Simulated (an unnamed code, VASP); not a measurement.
**Cross-check of W8O (O/W(110)) between VASP and the unnamed code**

Aim: how closely do two programs agree when they are given the same cell, functional and k mesh? Of the first pair: The structure shown is the start of the unnamed-code relaxation below; VASP solves that cell, so the two are compared at the walk's first step.

Method: plane waves, with VASP 6.6.1 beside it; PBE, in the unnamed code.

### Step 1. Starting point

The cell holds 18 atoms: 16 W and 2 O. Cell: a = 5.473 Å, b = 5.473 Å, c = 26.490 Å, α = 90.0°, β = 90.0°, γ = 70.5°. Vacuum lies along c.

### Step 2. The unnamed code: relaxation, PBE

The unnamed code runs on its default PAW (the set named soft_2) files.

The two programs are compared at the cell with which this relaxation starts, whose forces are those of its first step.

File input.yaml:

```yaml
crystal:
  lattice:
    - [4.468914857, -3.16, 0.0]
    - [4.468914857, 3.16, 0.0]
    - [0.0, 0.0, 26.4895793065]
  atoms:
    - { symbol: W, position: [0.0, 0.0, 0.3397562451] }
    - { symbol: W, position: [0.25, 0.25, 0.4241085636] }
    - { symbol: W, position: [0.0, 0.0, 0.5098907966] }
    - { symbol: W, position: [0.25, 0.25, 0.5926466932] }
    - { symbol: W, position: [0.0, 0.5, 0.3397562451] }
    - { symbol: W, position: [0.25, 0.75, 0.4241085636] }
    - { symbol: W, position: [0.0, 0.5, 0.5098907966] }
    - { symbol: W, position: [0.25, 0.75, 0.5926466932] }
    - { symbol: W, position: [0.5, 0.0, 0.3397562451] }
    - { symbol: W, position: [0.75, 0.25, 0.4241085636] }
    - { symbol: W, position: [0.5, 0.0, 0.5098907966] }
    - { symbol: W, position: [0.75, 0.25, 0.5926466932] }
    - { symbol: W, position: [0.5, 0.5, 0.3397562451] }
    - { symbol: W, position: [0.75, 0.75, 0.4241085636] }
    - { symbol: W, position: [0.5, 0.5, 0.5098907966] }
    - { symbol: W, position: [0.75, 0.75, 0.5926466932] }
    - { symbol: O, position: [0.42, 0.42, 0.6602437549] }
    - { symbol: O, position: [0.92, 0.42, 0.6602437549] }
kpoints:
  mp_grid: { grid: [6, 6, 1] }
hamiltonian:
  xc: pbe
scf:
  occupations: { method: fermi_dirac, width: 0.1 }
  convergence: { dr2_threshold: 1.0e-08 }
efield:
  axis: 3
  dipole_correction: true
  ramp_position: 0.97
  ramp_width: 0.06
relax:
  f_tol: 0.02
  max_steps: 60
  constraints: [{ sites: [0, 1, 4, 5, 8, 9, 12, 13] }]
output:
  dos: { projected: true, e_range: [-8, 4] }
  write_potential: true
  write_density: true
  volumetric_format: npy
  elf: true
```

Command:

```sh
> dft run input.yaml --threads 4 --pin off --max-ram 16384MiB --backend cpu --events-out ev --progress --plain --runs-dir out
```

Numbers of over 12 decimals in the logs are rounded to 6 here.

What it wrote:

```text
Engine: dft, aarch64-unknown-linux-gnu
Pseudopotentials: kind: paw
Pseudopotential: W, paw, valence charge 14, recommended cutoff 420 eV (normal), W.paw
Pseudopotential: O, paw, valence charge 6, recommended cutoff 420 eV (normal), O.paw
Functional definition: PBE
  parameter kappa = 0.804
  parameter beta = 0.066725
  exchange = pbe_x(kappa = kappa, mu = beta*pi^2/3)
  correlation = pbe_c(beta = beta)
Crystal: 18 atoms, lattice volume = 748.160 Å³
Basis set: ecut = 420 eV, 14593 PW (Γ), exchange–correlation on 80×80×360 points (8 copies of the dense FFT grid, shifted against one another)
Bands: 142, of which v1, the nominal top of the filled ones, is band 118 counted from 1 (117 counted from 0)
Symmetry: 2 space group operations
Space group: P1 (ITA 1), of the structure as read, at distance tolerance 9.1e-5 Å
k-points: 20 of 36 (time reversal used)
Non-local potential: W, projectors of the file, l = 0: 3, l = 1: 2, l = 2: 2, l = 3: 1
Non-local potential: O, projectors of the file, l = 0: 2, l = 1: 2, l = 2: 1
PAW form: soft (Blöchl's): semilocal exchange-correlation on the pseudo side does not see the compensation charge
PAW one-centre angular grid: W, 590 points (default); XC on 64 Gauss nodes
PAW one-centre angular grid: O, 110 points (default); XC on 64 Gauss nodes
Initial density: superposition of atomic densities (neutral atoms: chi_scale 0, normalization atom), corrected by the library's trained network
Initial wavefunctions: pseudopotential atomic-orbital guess
Functional: x = pbe(κ = 0.804, μ = 0.219515), c = pbe(β = 0.066725)
SCF iter   1: F=—  HF=-167279.943527 eV  |F-HF|=—  |Δ(HF+E_count)|=         —  Δρ=8.38e-3  dr2=6.08e0  ethr=1.77e-3  p=-0.328 e·Å  D=-7.93e-2 V/Å  ΔV_dip=2.10 eV  dr2_dipole=2.70e-1  V_vac-E_F(+/−)=7.15/5.05 eV  ⟨swp⟩=9.1  Hψ=14301  notcnv=0
efield: sawtooth ramp at fractional position 0.9700 (set: `efield.ramp_position`, or a place that a band, a saddle search or an elastic batch's reference lends), width 0.0600; the density the first Hamiltonian is built on has a dipole p = -0.328 e·Å; the dipole correction subtracts the counter field D = -7.93e-2 V/Å, which shifts the + side's vacuum level by +2.10 eV against the − side's; the planar-averaged density in the ramp window peaks in size at 1.4e-5 e/Å³
preconditioner: auto → LDOS  [metal: Δε(μ)=0.020 eV  Ē_g=5.170 eV  σ=0.100 eV  W_gap=0.05  n_scr=126 (ndim 8)  ℏωp=14.1 eV  f_vac=0.574  D(μ)=11.12/eV (n_scr^D=62)  β→1.0]
SCF iter   2: F=—  HF=-167279.728964 eV  |F-HF|=—  |Δ(HF+E_count)|=   2.15e-1  Δρ=4.20e-3  dr2=9.95e-1  ethr=1.77e-3  p=-0.335 e·Å  D=-8.11e-2 V/Å  ΔV_dip=2.15 eV  dr2_dipole=1.86e-4  V_vac-E_F(+/−)=7.05/4.90 eV  ⟨swp⟩=3.1  Hψ=3743  notcnv=0
SCF iter   3: F=—  HF=-167279.674709 eV  |F-HF|=—  |Δ(HF+E_count)|=   5.43e-2  Δρ=5.27e-4  dr2=3.96e-3  ethr=4.22e-4  p=-0.336 e·Å  D=-8.14e-2 V/Å  ΔV_dip=2.16 eV  dr2_dipole=3.49e-5  V_vac-E_F(+/−)=7.06/4.90 eV  ⟨swp⟩=2.3  Hψ=3546  notcnv=0
SCF iter   4: F=—  HF=-167279.678291 eV  |F-HF|=—  |Δ(HF+E_count)|=   3.58e-3  Δρ=2.28e-4  dr2=1.36e-3  ethr=1.68e-6  p=-0.336 e·Å  D=-8.12e-2 V/Å  ΔV_dip=2.15 eV  dr2_dipole=4.21e-7  V_vac-E_F(+/−)=7.06/4.91 eV  ⟨swp⟩=3.1  Hψ=5893  notcnv=0
SCF iter   5: F=—  HF=-167279.678328 eV  |F-HF|=—  |Δ(HF+E_count)|=   3.72e-5  Δρ=7.15e-5  dr2=5.97e-5  ethr=5.76e-7  p=-0.335 e·Å  D=-8.11e-2 V/Å  ΔV_dip=2.15 eV  dr2_dipole=3.24e-7  V_vac-E_F(+/−)=7.06/4.91 eV  ⟨swp⟩=2.0  Hψ=3886  notcnv=0
SCF iter   6: F=—  HF=-167279.678265 eV  |F-HF|=—  |Δ(HF+E_count)|=   6.30e-5  Δρ=3.44e-5  dr2=3.11e-5  ethr=2.53e-8  p=-0.335 e·Å  D=-8.10e-2 V/Å  ΔV_dip=2.15 eV  dr2_dipole=4.93e-8  V_vac-E_F(+/−)=7.06/4.91 eV  ⟨swp⟩=3.0  Hψ=5784  notcnv=0
SCF iter   7: F=—  HF=-167279.678269 eV  |F-HF|=—  |Δ(HF+E_count)|=   3.82e-6  Δρ=8.44e-6  dr2=8.37e-7  ethr=1.32e-8  p=-0.335 e·Å  D=-8.10e-2 V/Å  ΔV_dip=2.15 eV  dr2_dipole=2.15e-8  V_vac-E_F(+/−)=7.06/4.91 eV  ⟨swp⟩=2.4  Hψ=4264  notcnv=0
SCF iter   8: F=—  HF=-167279.678476 eV  |F-HF|=—  |Δ(HF+E_count)|=   2.07e-4  Δρ=3.72e-6  dr2=1.85e-7  ethr=3.54e-10  p=-0.335 e·Å  D=-8.10e-2 V/Å  ΔV_dip=2.14 eV  dr2_dipole=4.84e-12  V_vac-E_F(+/−)=7.06/4.91 eV  ⟨swp⟩=3.5  Hψ=6518  notcnv=0
SCF iter   9: F=-167279.678476 eV  HF=-167279.678476 eV  |F-HF|=3.90e-8  |Δ(HF+E_count)|=   6.94e-8  Δρ=8.92e-7  dr2=8.37e-9  ethr=4.24e-12  p=-0.335 e·Å  D=-8.09e-2 V/Å  ΔV_dip=2.14 eV  dr2_dipole=8.02e-10  V_vac-E_F(+/−)=7.06/4.91 eV  ⟨swp⟩=10.9  Hψ=25894  notcnv=0
SCF 1 converged in 9 iterations: F = -167279.678476 eV  dr2 = 8.37e-9
  greatest PAW one-centre occupation: 1.000 electrons in one spin orbital (limit 2), on the W atom at site 8 (counted from 0), in its partial waves of l = 0
relax step   1: F+E_penalty+E_count = -167279.67847584 eV  Δ(F+E_penalty+E_count) = +0.000e0 eV  max|allowed force component| = 5.586e0 eV/Å  Δτ_max = 0.0000 Å  (9 SCF iters, accepted)
[...]
E_nonlocal   = 110.415864
  E_hartree    = 167914.811206
  E_xc         = -4404.959297
  E_vxc        = -3990.832266  (∫ρ·V_xc dr)
  E_paw        = -137315.024703  (= ΣΔE_a)
  E_vpaw       = -2069.448873  (= ΣTr[D̂ρ^β])
  E_aug_tail   = 0.003885  (compensation charges beyond the density's cutoff)
  E_efield     = 0.000098  (sawtooth field / dipole correction)
  E_vefield    = -1.044281  (∫n·V_field dr)
  E_ewald      = 141666.296946
  E_smearing   = -0.354814  (= −TS)
  E_closure    = -0.000000  (closes the sum)
  Σ components = -167284.000389   (vs F -167284.000389, Δ=0.00e0)
--- Forces (eV/Å), atoms counted from 1 ---
  atom   1  W     -0.02762734     0.00867989     0.43413637
  atom   2  W      0.15567991    -0.02489815    -0.37958667
  atom   3  W      0.00416363     0.00058232     0.00119096
  atom   4  W      0.00463322     0.00647087    -0.00031420
  atom   5  W      0.01874292    -0.00983499     0.30883666
  atom   6  W     -0.14111186     0.02427761    -0.36464505
  atom   7  W     -0.00228241     0.00182710     0.00209301
  atom   8  W     -0.01846112    -0.00436687     0.00818801
  atom   9  W     -0.02762734     0.00867989     0.43413637
  atom  10  W      0.15567991    -0.02489815    -0.37958667
  atom  11  W      0.00416363     0.00058232     0.00119096
  atom  12  W      0.00463322     0.00647087    -0.00031420
  atom  13  W      0.01874292    -0.00983499     0.30883666
  atom  14  W     -0.14111186     0.02427761    -0.36464505
  atom  15  W     -0.00228241     0.00182710     0.00209301
  atom  16  W     -0.01846112    -0.00436687     0.00818801
  atom  17  O      0.00626946    -0.00273748    -0.00990402
  atom  18  O      0.00626946    -0.00273748    -0.00990402
  max |Σ_I F_I| component: 1.28e-5 eV/Å
--- Band table (eV; the first three rows and the last of 20) ---
  k-point 0: bands = [... 114 lower, 5.1107, 5.2753, 5.4216, 5.4262, 5.4610, 5.6853, 5.7892, 5.9135, ... 20 higher]
  k-point 1: bands = [... 114 lower, 4.6490, 4.8214, 4.8603, 5.0389, 5.2101, 5.6985, 5.8209, 5.8952, ... 20 higher]
  k-point 2: bands = [... 114 lower, 3.8055, 3.9986, 4.4701, 4.7637, 4.8670, 5.1512, 5.2507, 5.4169, ... 20 higher]
  k-point 19: bands = [... 114 lower, 3.8688, 3.8688, 4.0878, 4.0878, 4.2556, 4.2556, 4.3365, 4.3365, ... 20 higher]
--- Relaxed structure (7 steps of the walk, 7 accepted, 0 SCFs on fresh bases) ---
  F+E_penalty+E_count = -167284.00038926 eV   max|allowed force component| = 1.846e-2 eV/Å
  atoms:
    - { symbol: W, position: [0.0, 0.0, 0.339756] }
    - { symbol: W, position: [0.250000, 0.250000, 0.4241085636] }
    - { symbol: W, position: [0.00252936, 0.00273677, 0.509180] }
    - { symbol: W, position: [0.247028, 0.250439, 0.595299] }
    - { symbol: W, position: [0.0, 0.500000, 0.339756] }
    - { symbol: W, position: [0.250000, 0.750000, 0.4241085636] }
    - { symbol: W, position: [0.00201589, 0.501304, 0.510700] }
    - { symbol: W, position: [0.267714, 0.763170, 0.593317] }
    - { symbol: W, position: [0.500000, 0.0, 0.339756] }
    - { symbol: W, position: [0.750000, 0.250000, 0.4241085636] }
    - { symbol: W, position: [0.502529, 0.00273677, 0.509180] }
    - { symbol: W, position: [0.747028, 0.250439, 0.595299] }
    - { symbol: W, position: [0.500000, 0.500000, 0.339756] }
    - { symbol: W, position: [0.750000, 0.750000, 0.4241085636] }
    - { symbol: W, position: [0.502016, 0.501304, 0.510700] }
    - { symbol: W, position: [0.767714, 0.763170, 0.593317] }
    - { symbol: O, position: [0.427204, 0.447877, 0.639322] }
    - { symbol: O, position: [0.927204, 0.447877, 0.639322] }
```

The job ended after 9.5 min (4 threads of Arm Neoverse V1, shared host; peak memory 3.4 GiB).

In the SCF lines HF is the Harris–Foulkes energy and dr2 the Hartree energy of the density residual, in eV; the loop may stop once dr2 is under the threshold and the program's other checks hold. Hψ counts applications of the Hamiltonian.

[end of part 1 of 3]

[Lines on the potential files, build, host, timing and source positions are cut from VASP's logs without a mark.]

[Logs are printed without paths, hosts, clocks, repeated set-up lines and the standing remarks that a program may print on its own settings, such as how far it seeks lower states.]

[Hosts, paths, dates, database ids (printed as entryN), source tags and the programs' standing remarks are cut or masked in the printed files.]

[VASP runs that did not converge can be left out without a line of their own.]
